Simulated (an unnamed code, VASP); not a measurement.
**Cross-check of SiC (SiC strained to the junction's net) between VASP and the unnamed code**

Wanted: the spread between two codes on one cell, functional and k mesh. The cell is generated by rule, not measured, and may not be a known phase. The structure shown is the end of the unnamed-code relaxation below.

Main program and level: unnamed code; plane waves, with VASP 6.6.1 beside it; PBE.

### 1. Starting point

Symmetry: R3m, No. 160, trigonal system. Conventional cell: a = 3.111 Å, b = 3.111 Å, c = 7.579 Å, α = 90.00°, β = 90.00°, γ = 120.00°. Nearest to Si lie 4 C at 1.90 Å. C has 4 Si at 1.90 Å nearest. Farther neighbours are not listed.

### 2. The unnamed code: relaxation, PBE

The unnamed code runs on its default PAW (the set named soft_2) files.

This run makes the geometry at which the two programs are then compared.

Input file input.yaml:

```yaml
crystal:
  lattice:
    - [3.111, 0.0, 0.0]
    - [-1.5555, 2.6942050312, 0.0]
    - [0.0, 0.0, 7.5625965003]
  atoms:
    - { symbol: Si, position: [0.0, 0.0, 0.0] }
    - { symbol: C, position: [0.0, 0.0, 0.25] }
    - { symbol: Si, position: [0.3333333333, 0.6666666667, 0.3333333333] }
    - { symbol: C, position: [0.3333333333, 0.6666666667, 0.5833333333] }
    - { symbol: Si, position: [0.6666666667, 0.3333333333, 0.6666666667] }
    - { symbol: C, position: [0.6666666667, 0.3333333333, 0.9166666667] }
kpoints:
  mp_grid: { grid: [12, 12, 4] }
scf:
  occupations: { method: fermi_dirac, width: 0.1 }
  max_iter: 150
hamiltonian:
  xc: pbe
relax:
  f_tol: 0.01
  max_steps: 40
  cell: { fix: [a, b, angles] }
```

Run with:

```sh
> dft run input.yaml --threads 4 --pin off --max-ram 16384MiB --backend cpu --events-out ev --progress --plain --runs-dir out
```

Numbers of over 12 decimals in the logs are rounded to 6 here.

Log:

```text
Engine: dft, aarch64-unknown-linux-gnu
Pseudopotentials: kind: paw
Pseudopotential: Si, paw, valence charge 4, recommended cutoff 420 eV (normal), Si.paw
Pseudopotential: C, paw, valence charge 4, recommended cutoff 420 eV (normal), C.paw
Functional definition: PBE
  parameter kappa = 0.804
  parameter beta = 0.066725
  exchange = pbe_x(kappa = kappa, mu = beta*pi^2/3)
  correlation = pbe_c(beta = beta)
Crystal: 6 atoms, lattice volume = 63.387 Å³
Basis set: ecut = 420 eV, 1249 PW (Γ), exchange–correlation on 48×48×108 points (8 copies of the dense FFT grid, shifted against one another)
Bands: 18, of which v1, the nominal top of the filled ones, is band 12 counted from 1 (11 counted from 0)
Symmetry: 18 space group operations
Space group: R3m (ITA 160), of the structure as read, at distance tolerance 4.0e-5 Å
k-points: 69 of 576 (time reversal used)
Non-local potential: Si, projectors of the file, l = 0: 2, l = 1: 2, l = 2: 2
Non-local potential: C, projectors of the file, l = 0: 2, l = 1: 2, l = 2: 1
PAW form: soft (Blöchl's): semilocal exchange-correlation on the pseudo side does not see the compensation charge
PAW one-centre angular grid: Si, 110 points (default); XC on 64 Gauss nodes
PAW one-centre angular grid: C, 110 points (default); XC on 64 Gauss nodes
Initial density: superposition of atomic densities (neutral atoms: chi_scale 0, normalization atom), corrected by the library's trained network
Initial wavefunctions: pseudopotential atomic-orbital guess
Functional: x = pbe(κ = 0.804, μ = 0.219515), c = pbe(β = 0.066725)
SCF iter   1: F=—  HF=-2661.475167 eV  |F-HF|=—  |Δ(HF+E_count)|=         —  Δρ=2.43e-3  dr2=4.04e-3  ethr=1.77e-3  ⟨swp⟩=5.8  Hψ=7133  notcnv=0
preconditioner: auto → none  [insulator: Δε(μ)=1.324 eV  Ē_g=11.810 eV  σ=0.100 eV  W_gap=1.00  n_scr=4 (ndim 8)  ℏωp=22.8 eV  f_vac=0.000  D(μ)=0.00/eV (n_scr^D=0)  ε∞_Penn≈4.7]
SCF iter   2: F=—  HF=-2661.475128 eV  |F-HF|=—  |Δ(HF+E_count)|=   3.83e-5  Δρ=5.56e-4  dr2=6.12e-5  ethr=1.68e-5  ⟨swp⟩=2.3  Hψ=2610  notcnv=0  defer=1
SCF iter   3: F=—  HF=-2661.475286 eV  |F-HF|=—  |Δ(HF+E_count)|=   1.58e-4  Δρ=2.59e-4  dr2=1.25e-5  ethr=2.55e-7  ⟨swp⟩=2.8  Hψ=2000  notcnv=0  defer=1
iter 4 did not close the SCF: its close was put off for the readings that it lacked (scf_convergence_deferred on its scf_iter line)
SCF iter   4: F=-2661.475333 eV  HF=-2661.475333 eV  |F-HF|=1.95e-7  |Δ(HF+E_count)|=   4.64e-5  Δρ=1.37e-5  dr2=5.23e-8  ethr=5.22e-8  ⟨swp⟩=2.0  Hψ=1945  notcnv=0  defer=1
iter 5 did not close the SCF: its close was put off for the readings that it lacked (scf_convergence_deferred on its scf_iter line)
SCF iter   5: F=-2661.475333 eV  HF=-2661.475333 eV  |F-HF|=8.66e-10  |Δ(HF+E_count)|=   2.21e-7  Δρ=1.48e-6  dr2=8.81e-10  ethr=2.18e-10  ⟨swp⟩=2.0  Hψ=1976  notcnv=0  defer=1
SCF iter   6: F=-2661.475333 eV  HF=-2661.475333 eV  |F-HF|=2.14e-11  |Δ(HF+E_count)|=   1.01e-9  Δρ=2.16e-7  dr2=1.83e-11  ethr=3.67e-12  ⟨swp⟩=1.5  Hψ=3482  notcnv=0
SCF 1 converged in 6 iterations: F = -2661.475333 eV  dr2 = 1.83e-11
  greatest PAW one-centre occupation: 0.643 electrons in one spin orbital (limit 2), on the C atom at site 5 (counted from 0), in its partial waves of l = 0
relax step   1: F+E_penalty+E_count = -2661.47533294 eV  Δ(F+E_penalty+E_count) = +0.000e0 eV  max|allowed force component| = 6.664e-2 eV/Å  Δτ_max = 0.0000 Å  P = -1.240 GPa  Ω = 63.387 Å³  fix = [a, b, alpha, beta, gamma]  reactions: a -2.560, b -2.560 GPa  (6 SCF iters, dr2 threshold 1.00e-7 eV, accepted)
[...]
relax step   3: F+E_penalty+E_count = -2661.47589891 eV  Δ(F+E_penalty+E_count) = -1.706e-4 eV  max|allowed force component| = 1.724e-2 eV/Å  Δτ_max = 0.0008 Å  P = -1.724 GPa  Ω = 63.530 Å³  energy of the carried Pulay correction = -2.517e-4 eV  fix = [a, b, alpha, beta, gamma]  reactions: a -2.593, b -2.593 GPa  (6 SCF iters, dr2 threshold 6.00e-7 eV, accepted)
[...]
relax step   4: F+E_penalty+E_count = -2661.47592943 eV  Δ(F+E_penalty+E_count) = -3.053e-5 eV  max|allowed force component| = 1.277e-3 eV/Å  Δτ_max = 0.0004 Å  P = -1.715 GPa  Ω = 63.527 Å³  energy of the carried Pulay correction = -2.459e-4 eV  fix = [a, b, alpha, beta, gamma]  reactions: a -2.564, b -2.564 GPa  (6 SCF iters, dr2 threshold 1.86e-8 eV, accepted)
[...]
relax step   5: F+E_penalty+E_count = -2661.47618927 eV  Δ(F+E_penalty+E_count) = -2.598e-4 eV  max|allowed force component| = 1.270e-3 eV/Å  Δτ_max = 0.0000 Å  P = -1.708 GPa  Ω = 63.527 Å³  fix = [a, b, alpha, beta, gamma]  reactions: a -2.560, b -2.560 GPa  stress off target by 4.16e-3 GPa on what of the cell is left free  SCF on the basis re-selected at this cell (its energy is not comparable with the rows above)  (8 SCF iters)
basis re-selected at this cell: Δ(F+E_penalty+E_count) = -2.598e-4 eV, ΔP = +0.007 GPa vs the last step (what re-selecting the basis moved, of the pressure what is left beyond the Pulay correction that the steps carried, after the strain that the cell walked since its last selection, with what the two solves' SCF thresholds leave and, on support functions, any second-order correction that the steps lacked; it is no m [...]
SCF converged after 8 iterations
Free energy (F): -2661.476189 eV
Harris-Foulkes:  -2661.476189 eV  (|F-HF|=1.36e-12)
Internal energy: -2661.476136 eV  (E = F + TS)
E sigma→0 (E₀):  -2661.476163 eV
Entropy (-TS):   -0.000053 eV (-0.009 meV/atom)
Fermi energy:    9.974656 eV
--- Per-component energies (eV) ---
  E_band       = 80.592370
  E_kinetic    = 403.441927
  E_local      = -317.447774  (includes V_loc(G=0)·N_el)
  E_nonlocal   = 154.698029
  E_hartree    = 96.854056
  E_xc         = -315.276818
  E_vxc        = -326.503811  (∫ρ·V_xc dr)
  E_paw        = -1835.949163  (= ΣΔE_a)
  E_vpaw       = -27.304148  (= ΣTr[D̂ρ^β])
  E_aug_tail   = 0.000035  (compensation charges beyond the density's cutoff)
  E_ewald      = -847.796427
  E_smearing   = -0.000053  (= −TS)
  E_closure    = 0.000000  (closes the sum)
  Σ components = -2661.476189   (vs F -2661.476189, Δ=0.00e0)
--- Forces (eV/Å), atoms counted from 1 ---
  atom   1  Si    -0.00000000     0.00000000    -0.00126990
  atom   2  C      0.00000000    -0.00000000     0.00126996
  atom   3  Si     0.00000000     0.00000000    -0.00126990
  atom   4  C     -0.00000000    -0.00000000     0.00126996
  atom   5  Si     0.00000000     0.00000000    -0.00126990
  atom   6  C      0.00000000    -0.00000000     0.00126996
  max |Σ_I F_I| component: 1.96e-7 eV/Å
--- Stress (GPa, compression-positive) ---
       -2.560182      -0.000000       0.000000
       -0.000000      -2.560182       0.000000
        0.000000       0.000000      -0.004164
  P = ⅓ Tr σ = -1.7082 GPa (-17.082 kbar)
--- Relaxed structure (4 steps of the walk, 4 accepted, 1 SCFs on fresh bases) ---
  F+E_penalty+E_count = -2661.47618927 eV   max|allowed force component| = 1.270e-3 eV/Å   (the final SCF, on the basis selected at the relaxed cell)
  cell:  # Å, volume = 63.5266 Å³
    - [3.111000, 0, 0]
    - [-1.555500, 2.694205, 0]
    - [0, 0, 7.579233]
  atoms:
    - { symbol: Si, position: [0, 0, -0.000159418] }
    - { symbol: C, position: [0, 0, 0.250159] }
    - { symbol: Si, position: [0.333333, 0.666667, 0.333174] }
    - { symbol: C, position: [0.333333, 0.666667, 0.583493] }
    - { symbol: Si, position: [0.666667, 0.333333, 0.666507] }
    - { symbol: C, position: [0.666667, 0.333333, 0.916826] }
```

Wall time 7.4 s (4 threads of Arm Neoverse V2, shared host); peak memory 0.42 GiB.

In the SCF lines HF is the Harris–Foulkes energy and dr2 the Hartree energy of the density residual, in eV; the loop may stop once dr2 is under the threshold and the program's other checks hold. Hψ counts applications of the Hamiltonian.

### 3. VASP: single point, PBE

The same cell, functional, mesh and smearing now go to VASP, with its own data sets.

Lines of VASP's logs that name or quote its potential files are left out.

Input file INCAR:

```
SYSTEM = SiC
PREC = Accurate
ENCUT = 600
EDIFF = 1E-06
NELM = 120
ISMEAR = -1
SIGMA = 0.1
LREAL = .FALSE.
ALGO = Normal
GGA = PE
NBANDS = 18
LORBIT = 11
LWAVE = .FALSE.
LCHARG = .FALSE.
ISIF = 2
LASPH = .TRUE.
GGA_COMPAT = .FALSE.
EFERMI = MIDGAP
KPAR = 2
```

Input file POSCAR:

```
SiC
1.0
    3.1110000000      0.0000000000      0.0000000000
   -1.5555000000      2.6942050312      0.0000000000
    0.0000000000      0.0000000000      7.5792332214
Si C
3 3
Direct
    0.0000000000      0.0000000000      0.9998405818
    0.3333333333      0.6666666667      0.3331739152
    0.6666666667      0.3333333333      0.6665072485
    0.0000000000      0.0000000000      0.2501594182
    0.3333333333      0.6666666667      0.5834927515
    0.6666666667      0.3333333333      0.9168260848
```

Input file KPOINTS:

```
Automatic mesh
0
Gamma
12 12 4
0 0 0
```

PAW data sets: Si and C (PBE family, release 64).

Run with:

```sh
> mpirun -np 2 vasp_std
```

Log:

```text
[banner, memory and clock lines left out]
running    2 mpi-ranks, on    1 nodes
 distrk:  each k-point on    1 cores,    2 groups
 distr:  one band on    1 cores,    1 groups

 POSCAR found type information on POSCAR SiC
 POSCAR found :  2 types and       6 ions
 LDA part: xc-table for (Slater+PW92), standard interpolation
 POSCAR, INCAR and KPOINTS ok, starting setup
 FFT: planning ... GRIDC
 FFT: planning ... GRID_SOFT
 FFT: planning ... GRID
 WAVECAR not read
 entering main loop
       N       E                     dE             d eps       ncg     rms          rms(c)
DAV:   1     0.645451545180E+02    0.64545E+02   -0.12245E+04  2484   0.132E+03
DAV:   2    -0.454737565461E+02   -0.11002E+03   -0.10599E+03  3236   0.211E+02
DAV:   3    -0.505127035774E+02   -0.50389E+01   -0.50251E+01  3362   0.454E+01
DAV:   4    -0.505544915627E+02   -0.41788E-01   -0.41756E-01  3484   0.467E+00
DAV:   5    -0.505549728411E+02   -0.48128E-03   -0.48115E-03  3338   0.463E-01    0.148E+01
DAV:   6    -0.453170572393E+02    0.52379E+01   -0.17368E+01  3078   0.206E+01    0.657E+00
DAV:   7    -0.452056395730E+02    0.11142E+00   -0.13847E+00  3552   0.627E+00    0.293E+00
DAV:   8    -0.451831360421E+02    0.22504E-01   -0.75572E-02  2884   0.165E+00    0.751E-01
DAV:   9    -0.451818861533E+02    0.12499E-02   -0.11374E-02  3072   0.659E-01    0.144E-01
DAV:  10    -0.451822650641E+02   -0.37891E-03   -0.94189E-04  3232   0.185E-01    0.612E-02
DAV:  11    -0.451822971428E+02   -0.32079E-04   -0.15582E-04  3188   0.822E-02    0.129E-02
DAV:  12    -0.451822989759E+02   -0.18331E-05   -0.55122E-06  3112   0.154E-02    0.382E-03
DAV:  13    -0.451822994977E+02   -0.52177E-06   -0.23338E-07  1864   0.346E-03
   1 F= -.45182299E+02 E0= -.45182273E+02  d E =-.537976E-04
```

Parts of OUTCAR (step 3):

```text
ion  position               nearest neighbor table
   1  0.000  0.000  1.000-   4 1.90   6 1.90   6 1.90   6 1.90   3 3.10   3 3.10   3 3.10   2 3.10
                             2 3.10   2 3.10
   2  0.333  0.667  0.333-   5 1.90   4 1.90   4 1.90   4 1.90   3 3.10   3 3.10   3 3.10   1 3.10
                             1 3.10   1 3.10
   3  0.667  0.333  0.667-   6 1.90   5 1.90   5 1.90   5 1.90   2 3.10   1 3.10   2 3.10   1 3.10
                             1 3.10   2 3.10
   4  0.000  0.000  0.250-   1 1.90   2 1.90   2 1.90   2 1.90
   5  0.333  0.667  0.583-   2 1.90   3 1.90   3 1.90   3 1.90
   6  0.667  0.333  0.917-   3 1.90   1 1.90   1 1.90   1 1.90

  LATTYP: Found a hexagonal cell.
 ALAT       =     3.1110000000
 C/A-ratio  =     2.4362691165

 Subroutine GETGRP returns: Found  6 space group operations
 (whereof  6 operations were pure point group operations)

The static configuration has the point symmetry C_3v.

 Found     69 irreducible k-points:

   k-points           NKPTS =     69   k-points in BZ     NKDIM =     69   number of bands    NBANDS=     18

   dimension x,y,z NGX =    28 NGY =   28 NGZ =   64
   dimension x,y,z NGXF=    56 NGYF=   56 NGZF=  128

   ENCUT  =  600.0 eV  44.10 Ry    6.64 a.u.   6.21  6.21 15.14*2*pi/ulx,y,z

   NELECT =      24.0000    total number of electrons

 k-points in reciprocal lattice and weights: Automatic mesh
   0.00000000  0.00000000  0.00000000       0.002
   0.08333333 -0.00000000  0.00000000       0.010
   0.16666667 -0.00000000  0.00000000       0.010
   0.25000000 -0.00000000  0.00000000       0.010
   0.33333333 -0.00000000  0.00000000       0.010
   0.41666667 -0.00000000  0.00000000       0.010
   0.50000000 -0.00000000  0.00000000       0.005
   0.08333333  0.08333333  0.00000000       0.010
   0.16666667  0.08333333  0.00000000       0.021
[...]
0.33333333  0.25000000  0.50000000       0.021
   0.33333333  0.33333333  0.50000000       0.003

 average (electrostatic) potential at core
       1 -80.6914       2 -80.6914       3 -80.6914       4 -45.1131       5 -45.1131
       6 -45.1131

 E-fermi :   8.6317

 k-point     1 :       0.0000    0.0000    0.0000
  band No.  band energies     occupation
    ...
      8       6.9787      2.00000
      9       6.9787      2.00000
     10       7.8327      1.99932
     11       7.8327      1.99932
     12       7.8815      1.99890
     13      13.2576      0.00000
     14      13.2576      0.00000
     15      13.8047      0.00000
     16      14.9609      0.00000
     17      14.9620      0.00000
    ...

 k-point     2 :       0.0833   -0.0000    0.0000
  band No.  band energies     occupation
    ...
      8       6.6991      2.00000
      9       7.1095      2.00000
     10       7.2344      2.00000
     11       7.6765      1.99986
     12       7.8085      1.99947
     13      13.3998      0.00000
     14      13.6628      0.00000
     15      14.0943      0.00000
     16      14.9192      0.00000
     17      14.9668      0.00000
    ...

 k-point     3 :       0.1667   -0.0000    0.0000
  band No.  band energies     occupation
    ...
      8       5.8636      2.00000
      9       6.0176      2.00000
     10       6.9562      2.00000
     11       7.2956      2.00000
     12       7.5840      1.99994
     13      12.5461      0.00000
     14      13.8489      0.00000
     15      14.1369      0.00000
     16      15.0666      0.00000
     17      15.4131      0.00000
    ...

  Total       -1.0877218     -1.0877218     -0.0696528     -0.0000000      0.0000000      0.0000000
  in kB      -27.4329497    -27.4329497     -1.7566829     -0.0000000      0.0000000      0.0000000
  external PRESSURE =     -18.8741941 kB  Pullay stress =       0.0000000 kB

  energy-cutoff  :      600.00
  volume of cell :       63.53
      direct lattice vectors                 reciprocal lattice vectors
     3.111000000  0.000000000  0.000000000     0.321440051  0.185583500  0.000000000
    -1.555500000  2.694205031  0.000000000     0.000000000  0.371167000  0.000000000
     0.000000000  0.000000000  7.579233221     0.000000000  0.000000000  0.131939468

 POSITION                                       TOTAL-FORCE (eV/Angst)
 -----------------------------------------------------------------------------------
      0.00000      0.00000      7.57802        -0.000000     -0.000000     -0.001239
     -0.00000      1.79614      2.52520        -0.000000     -0.000000     -0.001239
      1.55550      0.89807      5.05161         0.000000     -0.000000     -0.001239
      0.00000      0.00000      1.89602        -0.000000      0.000000      0.001239
     -0.00000      1.79614      4.42243         0.000000      0.000000      0.001239
      1.55550      0.89807      6.94884        -0.000000      0.000000      0.001239
 -----------------------------------------------------------------------------------
    total drift:                                0.000000     -0.000000      0.000066

  FREE ENERGIE OF THE ION-ELECTRON SYSTEM (eV)
  ---------------------------------------------------
  free  energy   TOTEN  =       -45.1822994977 eV

  energy  without entropy=      -45.1822457001  energy(sigma->0) =      -45.18227260

 total charge
# of ion       s       p       d       tot
------------------------------------------
    1        0.706   0.955   0.000   1.660
    2        0.706   0.955   0.000   1.660
    3        0.706   0.955   0.000   1.660
    4        0.833   1.688   0.000   2.521
    5        0.833   1.688   0.000   2.521
    6        0.833   1.688   0.000   2.521
--------------------------------------------------
tot          4.617   7.927   0.000  12.544

[... 3 further parts left out ...]
```

The run ends at a pressure of -1.89 GPa, with forces up to 0.0012 eV/Å.

### 4. Side by side

Known differences besides the potentials themselves: the cutoff is 420 eV in the unnamed code and 600 eV in VASP; the unnamed code's pressure holds a Pulay correction, VASP's none. Total energies have different zeros and are not compared.

The two programs side by side:

```
              quantity  unnamed  VASP  difference
        pressure (GPa)   -1.71  -1.89       +0.18
gap on the k mesh (eV)   1.347  1.345      +0.002
```

A gap on the mesh is an upper bound, since the band edges may lie between its points.

### 5. What came out

| Quantity | Value |
| --- | --- |
| difference in gap on the k mesh (single point, PBE) | 0.0017 eV |

In words: The difference in gap on the k mesh is 0.0017 eV (single point, PBE), within the 0.08 eV picked in this series as the mark of a large difference. 1 further pair of this series is not shown here. Such differences can come from data sets, numerical settings and the points named under the comparisons, not from the functional's error against experiment.

[Lines on the potential files, build, host, timing and source positions are cut from VASP's logs without a mark.]

[Logs are printed without paths, hosts, clocks, repeated set-up lines and the standing remarks that a program may print on its own settings, such as how far it seeks lower states.]

[Hosts, paths, dates, database ids (printed as entryN), source tags and the programs' standing remarks are cut or masked in the printed files.]

[VASP runs that did not converge can be left out without a line of their own.]
